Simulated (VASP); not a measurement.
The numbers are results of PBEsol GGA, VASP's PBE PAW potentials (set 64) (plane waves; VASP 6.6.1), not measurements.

The input files of a VASP run:

### INCAR
```
LASPH = T   # aspherical one-centre terms
SYSTEM = KYO2
PREC = Accurate
LMAXMIX = 4
LWAVE = F
NEDOS = 601
EDIFF = 1E-7   # SCF stop (eV)
LCHARG = T
LEFG = T
LREAL = F
ALGO = Normal   # blocked Davidson
GGA = PS   # PBEsol
ISIF = 2   # forces and stress, cell fixed
ISMEAR = -5   # tetrahedra, Bloechl
LORBIT = 11   # lm-projected
ENCUT = 520
NELM = 100
```

**POSCAR**
```
KYO2
1
    1.7188458033     0.9923764798     6.1605854958
   -1.7188458033     0.9923764798     6.1605854958
    0.0000000000    -1.9847519705     6.1605854966
K Y O
1 1 2
Direct
  1.0000000000   1.0000000000   1.0000000000
  0.5000000000   0.5000000000   0.5000000000
  0.2286538620   0.2286538620   0.2286538620
  0.7713461380   0.7713461380   0.7713461380
```

### KPOINTS
```
K-points
0
Gamma
  8 8 8
```

POTCAR, in this order: K_sv Y_sv O (PBE.64 set). Program: vasp_std.

Task: What does the run give for the energy per atom (σ→0), band gap (on the k-mesh)?

Result: 
```json
{
  "energy per atom (σ→0)": "-7.428 eV/atom",
  "band gap (on the k-mesh)": "3.97 eV"
}
```

**OSZICAR**
```
...
DAV:  10    -0.297121258323E+02   -0.11025E-02   -0.13384E-02  3556   0.838E-01    0.249E-01
DAV:  11    -0.297124217157E+02   -0.29588E-03   -0.88563E-04  3180   0.211E-01    0.579E-02
DAV:  12    -0.297124455353E+02   -0.23820E-04   -0.54787E-05  3712   0.539E-02    0.274E-02
DAV:  13    -0.297124641739E+02   -0.18639E-04   -0.41862E-05  3624   0.483E-02    0.140E-02
DAV:  14    -0.297124641478E+02    0.26106E-07   -0.22429E-06  3452   0.115E-02    0.959E-03
DAV:  15    -0.297124638423E+02    0.30548E-06   -0.85880E-07  3048   0.720E-03    0.113E-03
DAV:  16    -0.297124638014E+02    0.40953E-07   -0.54011E-08  2056   0.184E-03
   1 F= -.29712464E+02 E0= -.29712464E+02  d E =0.000000E+00
```

The structure comes from a computed database's KYO2 entry (R-3m); how it stands against other phases isn't given here. It was relaxed first.
